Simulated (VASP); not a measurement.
OSZICAR of a VASP run on AlSb (zinc blende):

File OSZICAR:
```
       N       E                     dE             d eps       ncg     rms          rms(c)
DAV:   1     0.103902239534E+02    0.10390E+02   -0.22487E+03   320   0.554E+02
DAV:   2    -0.785110939464E+01   -0.18241E+02   -0.17516E+02   432   0.778E+01
DAV:   3    -0.827899364580E+01   -0.42788E+00   -0.42788E+00   416   0.143E+01
DAV:   4    -0.828167767908E+01   -0.26840E-02   -0.26840E-02   480   0.135E+00
DAV:   5    -0.828168484819E+01   -0.71691E-05   -0.71691E-05   432   0.652E-02    0.325E+00
DAV:   6    -0.822328131501E+01    0.58404E-01   -0.92902E-02   344   0.144E+00    0.200E+00
DAV:   7    -0.820619261856E+01    0.17089E-01   -0.82107E-02   376   0.152E+00    0.409E-01
DAV:   8    -0.820695974911E+01   -0.76713E-03   -0.67376E-03   336   0.467E-01    0.909E-02
DAV:   9    -0.820728648739E+01   -0.32674E-03   -0.51449E-04   408   0.152E-01    0.265E-02
DAV:  10    -0.820733127958E+01   -0.44792E-04   -0.39329E-05   424   0.373E-02    0.137E-02
DAV:  11    -0.820736185742E+01   -0.30578E-04   -0.55946E-05   352   0.489E-02    0.435E-03
DAV:  12    -0.820736239259E+01   -0.53517E-06   -0.65481E-07   440   0.580E-03
   1 F= -.82073624E+01 E0= -.82073624E+01  d E =-.587115E-15
```

Which electronic solver shows in the log?

It is blocked Davidson (ALGO = Normal, or the opening steps of other solvers). The INCAR had ALGO = Normal.

Can the final energy be trusted as converged?

The calculation finished and met its thresholds. It stopped with EDIFF = 1E-6, NELM = 100 (PBE GGA, plane waves, VASP's PBE PAW potentials (set 64)).

The compound is AlSb in the zinc blende structure. The cell was not relaxed at this level. The run is one of a series of settings (PREC = Single against the base run), some of them coarse on purpose.
